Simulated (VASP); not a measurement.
# MgC2 (P4/nmm) in VASP: reference runs

Reference runs on MgC2: the cell as given.

Program: VASP 6.6.1. These are calculated values, not measurements. Logs are shortened: lines on timing, memory, paths and dates and some standing lists are left out, and cuts for length are marked.

### Step 1. The structure

Symmetry: P4/nmm, No. 129, tetragonal system. Conventional cell: a = 3.689 Å, b = 3.689 Å, c = 4.246 Å, α = 90.00°, β = 90.00°, γ = 90.00°. Mg (site symmetry 4mm) has 8 C at 2.33 to 2.61 Å and 4 Mg at 2.64 Å as nearest neighbours. C (site symmetry 2mm) is surrounded by 1 C at 0.97 Å.

The cell was built by a generator and needn't be a form met in nature.

### Step 2. Single point, PBE

INCAR

```
SYSTEM = MgC2
PREC     = Accurate       ! precision mode
ENCUT    = 520            ! plane-wave cutoff, eV
EDIFF    = 1E-7           ! SCF threshold, eV
ISMEAR   = -1             ! smearing method
SIGMA    = 0.05           ! smearing width, eV
LREAL    = .False.        ! projectors in reciprocal space
LASPH    = .True.         ! aspherical terms in the spheres
NELM     = 80             ! most SCF steps
ALGO     = Normal         ! electronic algorithm
ISIF     = 2              ! what is computed and relaxed
LWAVE    = .False.        ! write WAVECAR
LCHARG   = .False.        ! write CHGCAR
GGA      = PE             ! functional
NBANDS   = 19             ! bands
```

KPOINTS

```
Automatic mesh
0
Gamma
  7 7 6
  0 0 0
```

POSCAR

```
MgC2
1.0
    3.6885233900      0.0000000000      0.0000000000
    0.0000000000      3.6885233900      0.0000000000
    0.0000000000      0.0000000000      4.2462982200
Mg C
2 4
Direct
    0.0000000000      0.5000000000      0.0492930300
    0.5000000000      0.0000000000      0.9507069700
    0.0000000000      0.0000000000      0.6137708700
    0.0000000000      0.0000000000      0.3862291300
    0.5000000000      0.5000000000      0.3862291300
    0.5000000000      0.5000000000      0.6137708700
```

Potentials or basis: VASP PAW PBE potentials, release 64 (Mg, C).

Started as:

```
$ cat potpaw_PBE.64/Mg/POTCAR potpaw_PBE.64/C/POTCAR > POTCAR
$ mpirun -np 1 vasp_std > vasp.out
```

OUTCAR:

```text
SYSTEM = MgC2
   PREC = Accurate
   ENCUT = 520
   EDIFF = 1E-7
   ISMEAR = -1
   LREAL = .False.
   LASPH = .True.
   NELM = 80
   ISIF = 2
   GGA = PE

 ion  position               nearest neighbor table
   1  0.000  0.500  0.049-   4 2.33   5 2.33   4 2.33   5 2.33   3 2.61   3 2.61   6 2.61   6 2.61
                             2 2.64   2 2.64   2 2.64   2 2.64
   2  0.500  0.000  0.951-   3 2.33   6 2.33   6 2.33   3 2.33   5 2.61   5 2.61   4 2.61   4 2.61
                             1 2.64   1 2.64   1 2.64   1 2.64
   3  0.000  0.000  0.614-   4 0.97   2 2.33   2 2.33   1 2.61   1 2.61
   4  0.000  0.000  0.386-   3 0.97   1 2.33   1 2.33   2 2.61   2 2.61
   5  0.500  0.500  0.386-   6 0.97   1 2.33   1 2.33   2 2.61   2 2.61
   6  0.500  0.500  0.614-   5 0.97   2 2.33   2 2.33   1 2.61   1 2.61

 -----------------------------------------------------------------------------
|                                                                             |
|           W    W    AA    RRRRR   N    N  II  N    N   GGGG   !!!           |
|           W    W   A  A   R    R  NN   N  II  NN   N  G    G  !!!           |
|           W    W  A    A  R    R  N N  N  II  N N  N  G       !!!           |
|           W WW W  AAAAAA  RRRRR   N  N N  II  N  N N  G  GGG   !            |
|           WW  WW  A    A  R   R   N   NN  II  N   NN  G    G                |
|           W    W  A    A  R    R  N    N  II  N    N   GGGG   !!!           |
|                                                                             |
|     The distance between some ions is very small. Please check the          |
|     nearest-neighbor list in the OUTCAR file.                               |
|     I HOPE YOU KNOW WHAT YOU ARE DOING!                                     |
|                                                                             |
 -----------------------------------------------------------------------------

  LATTYP: Found a simple tetragonal cell.
 ALAT       =     3.6885233900
 C/A-ratio  =     1.1512190031

  Lattice vectors:

 A1 = (   3.6885233900,   0.0000000000,   0.0000000000)
 A2 = (   0.0000000000,   3.6885233900,   0.0000000000)
 A3 = (   0.0000000000,   0.0000000000,   4.2462982200)

Analysis of symmetry for initial positions (statically):
=====================================================================
 Subroutine PRICEL returns:
 Original cell was already a primitive cell.

 Routine SETGRP: Setting up the symmetry group for a
 simple tetragonal supercell.

 Subroutine GETGRP returns: Found 16 space group operations
 (whereof  8 operations were pure point group operations)
 out of a pool of 16 trial point group operations.

The static configuration has the point symmetry D_2d.
 The point group associated with its full space group is D_4h.

Analysis of symmetry for dynamics (positions and initial velocities):
[... 135 lines left out ...]
   ISMEAR =    -1;   SIGMA  =   0.05  broadening in eV -4-tet -1-fermi 0-gaus
   EFERMI_NEDOS =   21; number of points for ismear=-14 and -15
   IALGO  =     38    algorithm
   IMIX   =      4    mixing-type and parameters
     AMIX     =   0.40;   BMIX     =  1.00
     AMIX_MAG =   1.60;   BMIX_MAG =  1.00
  volume/ion in A,a.u.               =       9.63        64.98
  Fermi-wavevector in a.u.,A,eV,Ry     =   1.149511  2.172260 17.978392  1.321375
  Thomas-Fermi vector in A             =   2.286180
   LORBIT       =      0    0 simple, 1 ext, 2 COOP (PROOUT), +10 PAW based schemes
   GGA     = PE    functional components
   LHFCALC =     F    Hartree Fock is set to
   AEXX    =    0.0000 exact exchange contribution
   IVDW    =     0    specifies the selected vdW correction
   LEPSILON=     F    determine dielectric tensor
   LRPA    =     F    only Hartree local field effects (RPA)
 non-spin polarized calculation
  energy-cutoff  :      520.00
  volume of cell :       57.77
 maximum number of plane-waves:      1576
 NGX is ok and might be reduce to    28
   NGX = 13   NGY = 13   NGZ = 15

 number of electron      19.9999999 magnetization

 Free energy of the ion-electron system (eV)
  ---------------------------------------------------
  ext. energy  EPLUGINS =         0.00000000
  ---------------------------------------------------
  free energy    TOTEN  =       -19.71015254 eV

  energy without entropy =      -19.69898397  energy(sigma->0) =      -19.70456826

 E-fermi :   4.5013     XC(G=0): -10.7183

 val. band max:        4.4675907025   @ k =   0.2857   0.0000   0.5000
 cond. band min:       4.5583736203   @ k =   0.0000   0.0000   0.3333
 fundamental gap:      0.0907829178
 Fermi energy:         4.5012652769

 k-point     1 :       0.0000    0.0000    0.0000
  band No.  band energies     occupation
      1     -10.9237      2.00000
      2      -7.9865      2.00000
      3      -2.2330      2.00000
      4      -1.1606      2.00000
      5      -0.5403      2.00000
      6      -0.5403      2.00000
[... 505 lines left out ...]
      6       0.4664      2.00000
[... 11 lines left out ...]
     18      15.7475      0.00000
     19      16.5473      0.00000

 [... further k-points ...]

------------------------ aborting loop because EDIFF is reached ----------------------------------------

  FORCE on cell =-STRESS in cart. coord.  units (eV):
  Direction    XX          YY          ZZ          XY          YZ          ZX
  --------------------------------------------------------------------------------------
  -------------------------------------------------------------------------------------
  Total       13.1767953     13.1767953     98.5289055      0.0000000      0.0000000      0.0000000
  in kB      365.4305111    365.4305111   2732.4905303      0.0000000      0.0000000      0.0000000
  external PRESSURE =    1154.4505175 kB  Pullay stress =       0.0000000 kB

 VOLUME and BASIS-vectors are now :
 -----------------------------------------------------------------------------
  energy-cutoff  :      520.00
  volume of cell :       57.77
      direct lattice vectors                 reciprocal lattice vectors
     3.688523390  0.000000000  0.000000000     0.271111199  0.000000000  0.000000000
     0.000000000  3.688523390  0.000000000     0.000000000  0.271111199  0.000000000
     0.000000000  0.000000000  4.246298220     0.000000000  0.000000000  0.235499239

 POSITION                                       TOTAL-FORCE (eV/Angst)
 -----------------------------------------------------------------------------------
      0.00000      1.84426      0.20931         0.000000      0.000000      0.387947
      1.84426      0.00000      4.03699        -0.000000      0.000000     -0.387947
      0.00000      0.00000      2.60625        -0.000000      0.000000     54.409623
      0.00000      0.00000      1.64004         0.000000      0.000000    -54.409623
      1.84426      1.84426      1.64004         0.000000     -0.000000    -54.409623
      1.84426      1.84426      2.60625        -0.000000     -0.000000     54.409623
 -----------------------------------------------------------------------------------
    total drift:                                0.000000      0.000000      0.000000

  FREE ENERGIE OF THE ION-ELECTRON SYSTEM (eV)
  ---------------------------------------------------
  free  energy   TOTEN  =       -19.7101525427 eV

  energy  without entropy=      -19.6989839698  energy(sigma->0) =      -19.70456826
```

OSZICAR:

```text
N       E                     dE             d eps       ncg     rms          rms(c)
DAV:   1     0.774261969135E+02    0.77426E+02   -0.93947E+03  1520   0.930E+02
DAV:   2    -0.303906440425E+02   -0.10782E+03   -0.10308E+03  1918   0.194E+02
DAV:   3    -0.370481032664E+02   -0.66575E+01   -0.66228E+01  1920   0.498E+01
DAV:   4    -0.370925955091E+02   -0.44492E-01   -0.44467E-01  1884   0.500E+00
DAV:   5    -0.370928699743E+02   -0.27447E-03   -0.27445E-03  1862   0.380E-01    0.204E+01
DAV:   6    -0.210692842401E+02    0.16024E+02   -0.23182E+01  1586   0.307E+01    0.884E+00
DAV:   7    -0.197712481065E+02    0.12980E+01   -0.81402E+00  1846   0.176E+01    0.387E+00
DAV:   8    -0.198892739592E+02   -0.11803E+00   -0.13576E+00  1659   0.660E+00    0.194E+00
DAV:   9    -0.197417930864E+02    0.14748E+00   -0.14607E-01  1666   0.255E+00    0.887E-01
DAV:  10    -0.197097113427E+02    0.32082E-01   -0.12050E-01  1710   0.205E+00    0.197E-01
DAV:  11    -0.197102770599E+02   -0.56572E-03   -0.64325E-03  1819   0.492E-01    0.782E-02
DAV:  12    -0.197102934332E+02   -0.16373E-04   -0.73947E-05  2001   0.570E-02    0.583E-02
DAV:  13    -0.197101506062E+02    0.14283E-03   -0.28497E-04  1710   0.111E-01    0.946E-03
DAV:  14    -0.197101526617E+02   -0.20555E-05   -0.36982E-05  1761   0.350E-02    0.287E-03
DAV:  15    -0.197101525533E+02    0.10841E-06   -0.53072E-07  1751   0.506E-03    0.146E-03
DAV:  16    -0.197101525427E+02    0.10641E-07   -0.82007E-08  1072   0.180E-03
   1 F= -.19710153E+02 E0= -.19704568E+02  d E =-.111686E-01
```

stdout:

```text
POSCAR found type information on POSCAR MgC
 POSCAR found :  2 types and       6 ions
 scaLAPACK will be used
 LDA part: xc-table for (Slater+PW92), standard interpolation
 -----------------------------------------------------------------------------
|                                                                             |
|           W    W    AA    RRRRR   N    N  II  N    N   GGGG   !!!           |
|           W    W   A  A   R    R  NN   N  II  NN   N  G    G  !!!           |
|           W    W  A    A  R    R  N N  N  II  N N  N  G       !!!           |
|           W WW W  AAAAAA  RRRRR   N  N N  II  N  N N  G  GGG   !            |
|           WW  WW  A    A  R   R   N   NN  II  N   NN  G    G                |
|           W    W  A    A  R    R  N    N  II  N    N   GGGG   !!!           |
|                                                                             |
|     The distance between some ions is very small. Please check the          |
|     nearest-neighbor list in the OUTCAR file.                               |
|     I HOPE YOU KNOW WHAT YOU ARE DOING!                                     |
|                                                                             |
 -----------------------------------------------------------------------------

 POSCAR, INCAR and KPOINTS ok, starting setup
 FFT: planning ... GRIDC
 FFT: planning ... GRID_SOFT
 FFT: planning ... GRID
 WAVECAR not read
 entering main loop
```

Wall time 36 s (1 thread of Intel Xeon Platinum 8488C (Sapphire Rapids), shared host); peak memory 0.18 GiB.

Results:

- Free energy: -19.7102 eV
- Pressure: 115.4 GPa
- Largest force: 54.410 eV/Å
- Band gap on the k mesh: none (metal or under the smearing width)

Forces on the atoms (eV/Å):
```
Mg    0.000   0.000   0.388
Mg    0.000   0.000  -0.388
C     0.000   0.000  54.410
C     0.000   0.000 -54.410
C     0.000   0.000 -54.410
C     0.000   0.000  54.410
```

Levels at points of the mesh, in eV from the Fermi level:
| k point | band 7 | band 8 | band 9 | band 10 | band 11 | band 12 | band 13 | band 14 |
| --- | --- | --- | --- | --- | --- | --- | --- | --- |
| (0.00, 0.00, 0.00) | -1.94 | -1.02 | -0.79 | -0.79 | 4.91 | 4.91 | 5.34 | 5.48 |
| (0.00, 0.00, 0.50) | -3.00 | -0.74 | -0.74 | 0.30 | 2.15 | 2.15 | 5.12 | 6.81 |

Caveat: the pressure on the cell as given is tens of GPa; the standard files for N, O and F lose accuracy on very short bonds; forces of over 1 eV/Å show positions far from the minimum, so gaps and moduli don't describe the material at rest.
